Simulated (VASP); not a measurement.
# GaAg3 (Pm-3m) in VASP: a series of runs, part 2 of 2

VASP 6.6.1. The steps go on from the part before.

## (5) Relaxation of cell and atoms, PBEsol, target pressure 30 GPa, at which the enthalpy is minimised

This run uses another cell than the first one, of 22.03 Å³/atom.

File INCAR:

```
SYSTEM = GaAg3
  PREC = Accurate
  ENCUT = 500
  EDIFF = 1E-7
  ISMEAR = 1
  SIGMA = 0.1
  LREAL = .FALSE.
  LASPH = .TRUE.
  NELM = 120
  ALGO = Normal
  ISIF = 3
  LWAVE = .FALSE.
  LCHARG = .FALSE.
  GGA = PS
  IBRION = 2
  NSW = 80
  EDIFFG = -0.03
  PSTRESS = 300.0
  GGA_COMPAT = .FALSE.
  NELMIN = 4
```

File KPOINTS:

```
regular mesh
0
G
  5 5 5
  0 0 0
```

File POSCAR:

```
GaAg3
1.0
    4.4500000000      0.0000000000      0.0000000000
    0.0000000000      4.4500000000      0.0000000000
    0.0000000000      0.0000000000      4.4500000000
Ga Ag
1 3
Direct
    0.0000000000      0.0000000000      0.0000000000
    0.5000000000      0.0000000000      0.0000000000
    0.0000000000      0.0000000000      0.5000000000
    0.0000000000      0.5000000000      0.0000000000
```

Potentials or basis: VASP PAW PBE potentials, release 64 (Ga_d, Ag).

Launch:

```bash
$ cat potpaw_PBE.64/Ga_d/POTCAR potpaw_PBE.64/Ag/POTCAR > POTCAR
$ mpirun -np 1 vasp_std > vasp.out
```

OUTCAR:

```text
SYSTEM = GaAg3
   PREC = Accurate
   ENCUT = 500
   EDIFF = 1E-7
   ISMEAR = 1
   LREAL = .FALSE.
   LASPH = .TRUE.
   NELM = 120
   ISIF = 3
   GGA = PS
   IBRION = 2
   NSW = 80
   EDIFFG = -0.03
   PSTRESS = 300.0
   NELMIN = 4

 ion  position               nearest neighbor table
   1  0.000  0.000  0.000-   2 2.23   3 2.23   4 2.23   3 2.23   4 2.23   2 2.23
   2  0.500  0.000  0.000-   1 2.23   1 2.23   4 3.15   3 3.15   4 3.15   3 3.15   3 3.15   4 3.15
                             3 3.15   4 3.15
   3  0.000  0.000  0.500-   1 2.23   1 2.23   4 3.15   2 3.15   2 3.15   4 3.15   4 3.15   4 3.15
                             2 3.15   2 3.15
   4  0.000  0.500  0.000-   1 2.23   1 2.23   3 3.15   3 3.15   2 3.15   2 3.15   3 3.15   3 3.15
                             2 3.15   2 3.15

  LATTYP: Found a simple cubic cell.
 ALAT       =     4.4500000000

  Lattice vectors:

 A1 = (   4.4500000000,   0.0000000000,   0.0000000000)
 A2 = (   0.0000000000,   4.4500000000,   0.0000000000)
 A3 = (   0.0000000000,   0.0000000000,   4.4500000000)

Analysis of symmetry for initial positions (statically):
=====================================================================
 Subroutine PRICEL returns:
 Original cell was already a primitive cell.

 Routine SETGRP: Setting up the symmetry group for a
 simple cubic supercell.

 Subroutine GETGRP returns: Found 48 space group operations
 (whereof 48 operations were pure point group operations)
 out of a pool of 48 trial point group operations.

The static configuration has the point symmetry O_h .

Analysis of symmetry for dynamics (positions and initial velocities):
=====================================================================
 Subroutine PRICEL returns:
 Original cell was already a primitive cell.

 Routine SETGRP: Setting up the symmetry group for a
 simple cubic supercell.

 Subroutine GETGRP returns: Found 48 space group operations
 (whereof 48 operations were pure point group operations)
 out of a pool of 48 trial point group operations.

The dynamic configuration has the point symmetry O_h .

 Subroutine INISYM returns: Found 48 space group operations
 (whereof 48 operations are pure point group operations),
 and found     1 'primitive' translations

----------------------------------------------------------------------------------------

                                     Primitive cell

  volume of cell :      88.1211

  direct lattice vectors                    reciprocal lattice vectors
     4.450000000  0.000000000  0.000000000     0.224719101  0.000000000  0.000000000
     0.000000000  4.450000000  0.000000000     0.000000000  0.224719101  0.000000000
     0.000000000  0.000000000  4.450000000     0.000000000  0.000000000  0.224719101

  length of vectors
     4.450000000  4.450000000  4.450000000     0.224719101  0.224719101  0.224719101

  position of ions in fractional coordinates (direct lattice)
     0.000000000  0.000000000  0.000000000
     0.500000000  0.000000000  0.000000000
     0.000000000  0.000000000  0.500000000
     0.000000000  0.500000000  0.000000000

  ion indices of the primitive-cell ions
   primitive index   ion index
                 1           1
                 2           2
                 3           3
                 4           4

----------------------------------------------------------------------------------------

 KPOINTS: regular mesh

Automatic generation of k-mesh.
 Grid dimensions read from file:
 generate k-points for:    5    5    5

 Generating k-lattice:

  Cartesian coordinates                     Fractional coordinates (reciprocal lattice)
     0.044943820  0.000000000  0.000000000     0.200000000  0.000000000  0.000000000
     0.000000000  0.044943820  0.000000000     0.000000000  0.200000000  0.000000000
     0.000000000  0.000000000  0.044943820     0.000000000  0.000000000  0.200000000

  Length of vectors
     0.044943820  0.044943820  0.044943820

  Shift w.r.t. Gamma in fractional coordinates (k-lattice)
     0.000000000  0.000000000  0.000000000

 Subroutine IBZKPT returns following result:
 ===========================================

 Found     10 irreducible k-points:

 Following reciprocal coordinates:
            Coordinates               Weight
  0.000000  0.000000  0.000000      1.000000
  0.200000  0.000000  0.000000      6.000000
  0.400000  0.000000  0.000000      6.000000
  0.200000  0.200000  0.000000     12.000000
  0.400000  0.200000  0.000000     24.000000
  0.400000  0.400000  0.000000     12.000000
  0.200000  0.200000  0.200000      8.000000
  0.400000  0.200000  0.200000     24.000000
  0.400000  0.400000  0.200000     24.000000
  0.400000  0.400000  0.400000      8.000000
   k-points           NKPTS =     10   k-points in BZ     NKDIM =     10   number of bands    NBANDS=     27
   number of dos      NEDOS =    301   number of ions     NIONS =      4
   total plane-waves  NPLWV =  32768
   dimension x,y,z NGX =    32 NGY =   32 NGZ =   32
   dimension x,y,z NGXF=    64 NGYF=   64 NGZF=   64
   ions per type =               1   3
   NGX,Y,Z   is equivalent  to a cutoff of  11.95, 11.95, 11.95 a.u.
   NGXF,Y,Z  is equivalent  to a cutoff of  23.91, 23.91, 23.91 a.u.
 SYSTEM =  GaAg3
   PREC   = accura    normal or accurate (medium, high low for compatibility)
   ISTART =      0    job   : 0-new  1-cont  2-samecut
   ICHARG =      2    charge: 1-file 2-atom 10-const
   ISPIN  =      1    spin polarized calculation?
   LNONCOLLINEAR =      F non collinear calculations
   LSORBIT =      F    spin-orbit coupling
   LASPH  =      T    aspherical Exc in radial PAW
   ENCUT  =  500.0 eV  36.75 Ry    6.06 a.u.   8.11  8.11  8.11*2*pi/ulx,y,z
   NELM   =    120;   NELMIN=  4; NELMDL= -5     # of ELM steps
   EDIFF  = 0.1E-06   stopping-criterion for ELM
   LREAL  =      F    real-space projection
   EDIFFG = -.3E-01   stopping-criterion for IOM
   NSW    =     80    number of steps for IOM
   IBRION =      2    ionic relax: 0-MD 1-quasi-New 2-CG
   NFREE  =      1    steps in history (QN), initial steepest desc. (CG)
   ISIF   =      3    stress and relaxation
   ISYM   =      2    0-nonsym 1-usesym 2-fastsym
   POTIM  = 0.5000    time-step for ionic-motion
   TEBEG  =    0.0;   TEEND  =   0.0 temperature during run
   PSTRESS=  300.0 pullay stress
   NELECT =      46.0000    total number of electrons
   NUPDOWN=      -1.0000    fix difference up-down
   EMIN   =  10.00;   EMAX   =-10.00  energy-range for DOS
   EFERMI =   0.00;   METHOD = LEGACY
   ISMEAR =     1;   SIGMA  =   0.10  broadening in eV -4-tet -1-fermi 0-gaus
   EFERMI_NEDOS =   21; number of points for ismear=-14 and -15
   IALGO  =     38    algorithm
   IMIX   =      4    mixing-type and parameters
     AMIX     =   0.40;   BMIX     =  1.00
     AMIX_MAG =   1.60;   BMIX_MAG =  1.00
  volume/ion in A,a.u.               =      22.03       148.67
  Fermi-wavevector in a.u.,A,eV,Ry     =   1.318158  2.490957 23.640670  1.737540
  Thomas-Fermi vector in A             =   2.448148
   LORBIT       =      0    0 simple, 1 ext, 2 COOP (PROOUT), +10 PAW based schemes
   GGA     = PS    functional components
   LHFCALC =     F    Hartree Fock is set to
   AEXX    =    0.0000 exact exchange contribution
   IVDW    =     0    specifies the selected vdW correction
   LEPSILON=     F    determine dielectric tensor
   LRPA    =     F    only Hartree local field effects (RPA)
 conjugate gradient relaxation of ions
 non-spin polarized calculation
 Methfessel and Paxton  Order N= 1 SIGMA  =   0.10
  energy-cutoff  :      500.00
  volume of cell :       88.12
 maximum number of plane-waves:      2257
   NGX = 17   NGY = 17   NGZ = 17

--------------------------------------- Ionic step        1  -------------------------------------------

 number of electron      46.0000000 magnetization

 Free energy of the ion-electron system (eV)
  ---------------------------------------------------
  ext. energy  EPLUGINS =         0.00000000
  ---------------------------------------------------
  free energy    TOTEN  =        -8.83963792 eV

  energy without entropy =       -8.83519136  energy(sigma->0) =       -8.83815573

------------------------ aborting loop because EDIFF is reached ----------------------------------------

  FORCE on cell =-STRESS in cart. coord.  units (eV):
  Direction    XX          YY          ZZ          XY          YZ          ZX
  --------------------------------------------------------------------------------------
  -------------------------------------------------------------------------------------
  Total       11.6956440     11.6956440     11.6956440     -0.0000000     -0.0000000     -0.0000000
  in kB      212.6447614    212.6447614    212.6447614     -0.0000000     -0.0000000     -0.0000000
  external PRESSURE =     -87.3552386 kB  Pullay stress =     300.0000000 kB
[... 105 lines left out ...]
  enthalpy is  TOTEN    =         7.5168853778 eV   P V=       15.5949573419

--------------------------------------- Ionic step        4  -------------------------------------------

 number of electron      46.0000034 magnetization

 Free energy of the ion-electron system (eV)
  ---------------------------------------------------
  ext. energy  EPLUGINS =         0.00000000
  ---------------------------------------------------
  free energy    TOTEN  =        -8.04799717 eV

  energy without entropy =       -8.04328489  energy(sigma->0) =       -8.04642641

 E-fermi :   5.2283     XC(G=0): -10.6080

 val. band max:        5.0379359119   @ k =   0.4000   0.2000   0.2000
 cond. band min:       5.2315167553   @ k =   0.2000   0.0000   0.0000
 fundamental gap:      0.1935808434
 Fermi energy:         5.2283001388

 k-point     1 :       0.0000    0.0000    0.0000
  band No.  band energies     occupation
      1     -10.3543      2.00000
      2     -10.3543      2.00000
      3     -10.0121      2.00000
      4     -10.0121      2.00000
      5     -10.0121      2.00000
      6      -5.7405      2.00000
[... 320 lines left out ...]
  FREE ENERGIE OF THE ION-ELECTRON SYSTEM (eV)
  ---------------------------------------------------
  free  energy   TOTEN  =        -8.0479971675 eV

  energy  without entropy=       -8.0432848950  energy(sigma->0) =       -8.04642641

  enthalpy is  TOTEN    =         7.5166628052 eV   P V=       15.5646599727

 reached required accuracy - stopping structural energy minimisation
```

Run time: 65 s. Hardware: 1 thread of Intel Xeon 8481C, shared host; peak memory 0.19 GiB.

Results:

```
Free energy                                                : -8.0480 eV
Relaxed volume                                             : 20.78 Å³/atom
Relaxed cell                                               : a = 4.364 Å, b = 4.364 Å, c = 4.364 Å, α = 90.00°, β = 90.00°, γ = 90.00°
Space group after relaxing (to 0.1 Å)                      : Pm-3m (No. 221)
Energy change on relaxing (the run minimises the enthalpy) : +197.9 meV/atom
Ionic steps                                                : 4
Pressure after relaxing                                    : 30.0 GPa
Band gap on the k mesh                                     : zero (bands 23 and 24 overlap by 1.73 eV)
```

Step by step:
| step | energy change (eV) | largest force (eV/Å) | pressure (GPa) | volume (Å³) |
| --- | --- | --- | --- | --- |
| 1 | 0.0000 | 0.0000 | 21.26 | 88.12 |
| 2 | 3.2515 | 0.0000 | 56.11 | 73.67 |
| 3 | 0.7616 | 0.0000 | 29.62 | 83.29 |
| 4 | 0.7916 | 0.0000 | 29.95 | 83.12 |

Final structure:
```
CELL_PARAMETERS angstrom
4.36425 0.00000 0.00000
0.00000 4.36425 0.00000
0.00000 0.00000 4.36425
ATOMIC_POSITIONS crystal
Ga 0.00000 0.00000 0.00000
Ag 0.50000 0.00000 0.00000
Ag 0.00000 0.00000 0.50000
Ag 0.00000 0.50000 0.00000
```

Caveat: the cell is relaxed towards a set pressure, so the run minimises the enthalpy, not the energy; the PAW data sets were made with another functional, which shifts forces and pressure a little.

## (6) Overview

| task | cell | gap on the mesh (eV) | pressure (GPa) |
| --- | --- | --- | --- |
| single point | a = 4.363 Å, 4 atoms | none | 30.1 |
| relaxation of cell and atoms | relaxed to 45 GPa from a = 4.450 Å, 4 atoms | none | 45.0 |
| relaxation of cell and atoms | relaxed to 15 GPa from a = 4.450 Å, 4 atoms | none | 14.9 |
| relaxation of cell and atoms | relaxed to 30 GPa from a = 4.450 Å, 4 atoms | none | 30.0 |

Alike in all rows: level PBEsol; potentials or basis VASP PAW PBE potentials, release 64 (Ga_d, Ag); no spin polarisation; k mesh 5 × 5 × 5; cutoff (eV) 500; smearing methfessel-paxton 0.1 eV.

Caveats: the PAW data sets were made with another functional, which shifts forces and pressure a little; the cell is relaxed towards a set pressure, so the run minimises the enthalpy, not the energy (at least some runs); the cell stands under pressure (at least some runs).

Total energies depend on the potentials used, so only differences within one code and one set of settings carry meaning.

The gap in the log of VASP goes by the Fermi energy; the results here count the filled bands.